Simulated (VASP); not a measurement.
```
Sn
1.0
    0.00000     3.24450     3.24450
    3.24450     0.00000     3.24450
    3.24450     3.24450     0.00000
Sn
2
Direct
  0.50000   0.50000   0.50000
  0.75000   0.75000   0.75000
```

Method: PBEsol GGA, VASP's PBE PAW potentials (set 64) (plane waves; VASP 6.6.1). Settings: 480 eV cut-off, 6×6×6 Γ-centred mesh, Gaussian smearing of 0.050 eV, potentials Sn_d.

Energy and stress use the plane-wave basis of the starting cell.

Problem. The ions, cell shape and volume are relaxed. Give the cell that the relaxation ends in.

Solution. 
```
Sn
1.0
    0.00000     3.27084     3.27084
    3.27084     0.00000     3.27084
    3.27084     3.27084     0.00000
Sn
2
Direct
  0.50000   0.50000   0.50000
  0.75000   0.75000   0.75000
```
Space group Fd-3m (227), at a tolerance of 0.03 Å.

Problem. How do energy and volume change from the first to the last step?

Solution. The energy (σ→0) changes by -2.6 meV/atom and the volume by +2.5 %, in 5 ionic steps.

```tsv
step	E(σ→0) (eV)	max force (eV/Å)	pressure (GPa)	volume (Å³)
1	-8.4246	0.000	1.06	68.31
2	-8.4292	0.000	-0.35	70.57
3	-8.4299	0.000	0.05	69.95
4	-8.4299	0.000	-0.06	70.02
5	-8.4299	0.000	-0.01	69.99
```

The compound is Sn in the diamond structure, grey tin, stable below 13 °C. This run relaxes it. Symmetry was kept, so distortions that lower it aren't found.
